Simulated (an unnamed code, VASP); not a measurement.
**W2C: VASP beside the unnamed code**

One calculation is typed for both programs; each brings its own data sets. How far apart do they land? The cell is taken from a series of runs on this material, whose earlier steps may have relaxed, scaled, displaced or heated it; both programs get it as it stands.

Main program and level: unnamed code; plane waves, with VASP 6.6.1 beside it; PBE.

### Step 1. Set-up

The cell holds 3 atoms: 1 C and 2 W. Its edges and angles: a = 2.931 Å, b = 2.888 Å, c = 28.600 Å, α = 90.0°, β = 90.0°, γ = 120.5°. Vacuum lies along c.

### Step 2. The unnamed code: zone-centre phonons, PBE

The unnamed code runs on its PAW soft_1 files.

Second derivatives magnify differences that forces hide, and they need a tight electronic threshold.

input.yaml

```yaml
crystal:
  lattice:
    - [2.93140689, 0.0, 0.0]
    - [-1.465703445, 2.4888949369, 0.0]
    - [0.0, 0.0, 28.6]
  atoms:
    - { symbol: C, position: [0.0, 0.0, 0.3496503497] }
    - { symbol: W, position: [0.3375446093, 0.6750892185, 0.3950814283] }
    - { symbol: W, position: [0.6624553907, 0.3249107815, 0.3042192711] }
  periodic: [true, true, false]
kpoints:
  mp_grid: { grid: [18, 18, 1] }
hamiltonian:
  xc: pbe
  pseudopotentials: { kind: paw, paw: { folder: soft_1 } }
scf:
  occupations: { method: methfessel_paxton, width: 0.2 }
output:
  eigenvalues: true
phonons:
  method: dfpt
```

Run with:

```sh
$ dft run input.yaml --threads 4 --pin off --max-ram 16384MiB --backend cpu --events-out ev --progress --plain --runs-dir out
```

Numbers of over 12 decimals in the logs are rounded to 6 here.

The program printed:

```text
Warning: crystal.symmetry: narrowed to the stabiliser of the run's FFT grids — unitary ops 4 → 2. A phonons.method: dfpt run fills in the rows of the dynamical matrix that it does not solve by its symmetry operations, which is exact only for operations that map its FFT grids onto themselves: filled in by any other, the frequencies could depend on the order in which like atoms are typed, or, by more than the grids' own error, on where the crystal sits among the grids' points. Excluded: 2 operations. The run can therefore solve more perturbations, solve them on more k-points, or both, and cost more. [rest of the remark cut]
Engine: dft, aarch64-unknown-linux-gnu
Pseudopotentials: kind: paw
Pseudopotential: C, paw, valence charge 4, recommended cutoff 420 eV (normal), soft_1/C.paw
Pseudopotential: W, paw, valence charge 14, recommended cutoff 420 eV (normal), soft_1/W.paw
Functional definition: PBE
  parameter kappa = 0.804
  parameter beta = 0.066725
  exchange = pbe_x(kappa = kappa, mu = beta*pi^2/3)
  correlation = pbe_c(beta = beta)
Crystal: 3 atoms, lattice volume = 208.665 Å³
Basis set: ecut = 420 eV, 4063 PW (Γ), exchange–correlation on 40×40×384 points (8 copies of the dense FFT grid, shifted against one another)
Bands: 20, of which v1, the nominal top of the filled ones, is band 16 counted from 1 (15 counted from 0)
Symmetry: 4 space group operations
k-points: 91 of 324 (irreducible under 2 space group operations, time reversal used)
Non-local potential: C, projectors of the file, l = 0: 2, l = 1: 2, l = 2: 1
Non-local potential: W, projectors of the file, l = 0: 3, l = 1: 2, l = 2: 2, l = 3: 1
PAW form: soft (Blöchl's): semilocal exchange-correlation on the pseudo side does not see the compensation charge
PAW one-centre angular grid: C, 110 points (default); XC on 64 Gauss nodes
PAW one-centre angular grid: W, 590 points (default); XC on 64 Gauss nodes
Initial density: superposition of atomic densities (neutral atoms: chi_scale 0, normalization atom)
Initial wavefunctions: pseudopotential atomic-orbital guess
Functional: x = pbe(κ = 0.804, μ = 0.219515), c = pbe(β = 0.066725)
SCF iter   1: F=—  HF=-21022.459840 eV  |F-HF|=—  |Δ(HF+E_count)|=         —  Δρ=5.35e-2  dr2=1.36e1  ethr=3.10e-3  ⟨swp⟩=11.7  Hψ=32856  notcnv=0
automatic band count: the SCF goes on with 24 bands, as 20 were too few: they end inside the smearing window of the response
preconditioner: auto → LDOS  [metal: Δε(μ)=0.005 eV  Ē_g=9.368 eV  σ=0.200 eV  W_gap=0.02  n_scr=18 (ndim 8)  ℏωp=10.3 eV  f_vac=0.739  D(μ)=1.81/eV (n_scr^D=10)  β→1.0]
SCF iter   2: F=—  HF=-21022.581233 eV  |F-HF|=—  |Δ(HF+E_count)|=   1.21e-1  S|Δr|=    0.00e0  Δρ=5.62e-2  dr2=1.49e1  ethr=3.10e-3  ⟨swp⟩=5.8  Hψ=7941  notcnv=0  defer=261
SCF iter   3: F=—  HF=-21019.706034 eV  |F-HF|=—  |Δ(HF+E_count)|=    2.88e0  S|Δr|=    0.00e0  Δρ=6.16e-3  dr2=5.19e-2  ethr=3.10e-3  ⟨swp⟩=4.2  Hψ=6489  notcnv=0  defer=200
SCF iter   4: F=—  HF=-21019.704850 eV  |F-HF|=—  |Δ(HF+E_count)|=   1.18e-3  S|Δr|=    0.00e0  Δρ=1.74e-3  dr2=6.35e-3  ethr=1.62e-4  ⟨swp⟩=3.4  Hψ=5367  notcnv=0  defer=209
SCF iter   5: F=—  HF=-21019.706102 eV  |F-HF|=—  |Δ(HF+E_count)|=   1.25e-3  S|Δr|=    0.00e0  Δρ=4.23e-4  dr2=6.92e-4  ethr=1.99e-5  ⟨swp⟩=4.5  Hψ=4867  notcnv=0  defer=209
SCF iter   6: F=—  HF=-21019.706164 eV  |F-HF|=—  |Δ(HF+E_count)|=   6.17e-5  S|Δr|=    0.00e0  Δρ=1.56e-4  dr2=3.14e-5  ethr=2.16e-6  ⟨swp⟩=3.8  Hψ=3771  notcnv=0  defer=209
SCF iter   7: F=—  HF=-21019.706215 eV  |F-HF|=—  |Δ(HF+E_count)|=   5.19e-5  S|Δr|=    0.00e0  Δρ=3.43e-5  dr2=2.00e-6  ethr=9.80e-8  ⟨swp⟩=4.1  Hψ=4801  notcnv=0  defer=209
SCF iter   8: F=—  HF=-21019.706347 eV  |F-HF|=—  |Δ(HF+E_count)|=   1.32e-4  S|Δr|=    0.00e0  Δρ=4.91e-6  dr2=4.01e-8  ethr=6.24e-9  ⟨swp⟩=3.9  Hψ=4686  notcnv=0  defer=215
SCF iter   9: F=—  HF=-21019.706347 eV  |F-HF|=—  |Δ(HF+E_count)|=   1.79e-7  S|Δr|=    0.00e0  Δρ=1.30e-6  dr2=2.27e-9  ethr=1.25e-10  ⟨swp⟩=3.8  Hψ=4369  notcnv=0  defer=217
SCF iter  10: F=—  HF=-21019.706347 eV  |F-HF|=—  |Δ(HF+E_count)|=   2.76e-8  S|Δr|=    0.00e0  Δρ=2.68e-7  dr2=8.77e-11  ethr=7.09e-12  ⟨swp⟩=4.4  Hψ=5010  notcnv=0  defer=217
SCF iter  11: F=-21019.706348 eV  HF=-21019.706348 eV  |F-HF|=7.28e-12  |Δ(HF+E_count)|=   2.42e-9  S|Δr|=    0.00e0  Δρ=4.54e-8  dr2=3.22e-12  ethr=1.00e-12  ⟨swp⟩=26.3  Hψ=23210  notcnv=0
SCF 1 converged in 11 iterations: F = -21019.706348 eV  dr2 = 3.22e-12
  greatest PAW one-centre occupation: 0.999 electrons in one spin orbital (limit 2), on the W atom at site 2 (counted from 0), in its partial waves of l = 0
DFPT response loops at Γ: preconditioner auto → none (partly filled bands, converged f_vac=0.745); β = 0.50; Broyden in place of MSR1
SCF converged after 11 iterations
Stability not checked: this state was not tested for a lower state beside it, because cold or Methfessel-Paxton smearing, or corrected tetrahedra, fill the levels in a way that the test cannot read (fill_not_monotonic; see scf.lower_state_search)
Free energy (F): -21019.706348 eV
Harris-Foulkes:  -21019.706348 eV  (|F-HF|=7.28e-12)
Internal energy: -21019.708653 eV  (E = F + TS)
E sigma→0 (E₀):  -21019.706924 eV
Entropy (-TS):   0.002305 eV (0.768 meV/atom)
Fermi energy:    -5.224177 eV
Step filling:    the computed levels leave a gap of 0.0557 eV = 0.3 smearing widths at the electron count; against every level under it full and every level over it empty, smearing changes F+E_penalty+E_count by +1.642 meV and its σ→0 estimate by +1.066 meV
--- Per-component energies (eV) ---
  E_band       = -999.807341
  E_kinetic    = 927.294360
  E_local      = -73015.151876  (includes V_loc(G=0)·N_el)
  E_nonlocal   = -26.944556
  E_hartree    = 35982.004464
  E_xc         = -579.927424
  E_vxc        = -517.370694  (∫ρ·V_xc dr)
  E_paw        = -17255.156932  (= ΣΔE_a)
  E_vpaw       = -331.643827  (= ΣTr[D̂ρ^β])
  E_aug_tail   = 0.000309  (compensation charges beyond the density's cutoff)
  E_ewald      = 32948.173003
  E_smearing   = 0.002305  (= −TS)
  E_closure    = -0.000000  (closes the sum)
  Σ components = -21019.706348   (vs F -21019.706348, Δ=0.00e0)
--- Band table (eV; the first three rows and the last of 91) ---
  k-point 0: bands = [... 12 lower, -8.7133, -6.2725, -6.1959, -6.1637, -5.8468, -4.1387, -4.1032, -3.7965, ... 4 higher]
  k-point 1: bands = [... 12 lower, -8.6391, -6.3166, -6.1688, -6.0970, -5.9949, -4.3618, -4.3212, -3.5937, ... 4 higher]
  k-point 2: bands = [... 12 lower, -8.4677, -6.6115, -6.4835, -5.8727, -5.8635, -4.5470, -4.5054, -3.3333, ... 4 higher]
  k-point 90: bands = [... 12 lower, -7.6755, -6.8744, -6.6071, -5.7222, -4.2428, -3.3966, -2.2356, -1.5249, ... 4 higher]
--- Phonons (Γ-DFPT): 9 representative perturbations + reference, on 91 of 324 k-points (Σ response iterations 46) ---
  ASR residual: 7.441e-5 → 0.000e0 eV/Å²; symmetrization residual: 4.261e-6 eV/Å²
  The last average, over the group as it would stand without the narrowing to the FFT grids, took up to 1.798e-6 eV/Å² of the zone centre's force constants
  ASR residual per site (eV/Å²): 7.44e-5 2.85e-5 2.87e-5
  Γ frequencies (cm⁻¹): 0.00 0.00 0.00 90.37 90.43 142.08 587.61 595.44 703.75
  non-analytic LO–TO correction: not included (Born effective charges unavailable; polar crystals: no LO–TO splitting at Γ)
```

The job ended after 1.7 min (4 threads of Arm Neoverse V2, shared host; peak memory 1.4 GiB).

Reading the cycles: dr2 is the Hartree energy of the density residual (eV), the measure of convergence; HF is the Harris–Foulkes estimate of the energy, which meets the free energy F at convergence.

(Part 1 of 2 ends here.)

[Lines on the potential files, build, host, timing and source positions are cut from VASP's logs without a mark.]

[Logs are printed without paths, hosts, clocks, repeated set-up lines and the standing remarks that a program may print on its own settings, such as how far it seeks lower states.]

[Hosts, paths, dates, database ids (printed as entryN), source tags and the programs' standing remarks are cut or masked in the printed files.]

[VASP runs that did not converge can be left out without a line of their own.]
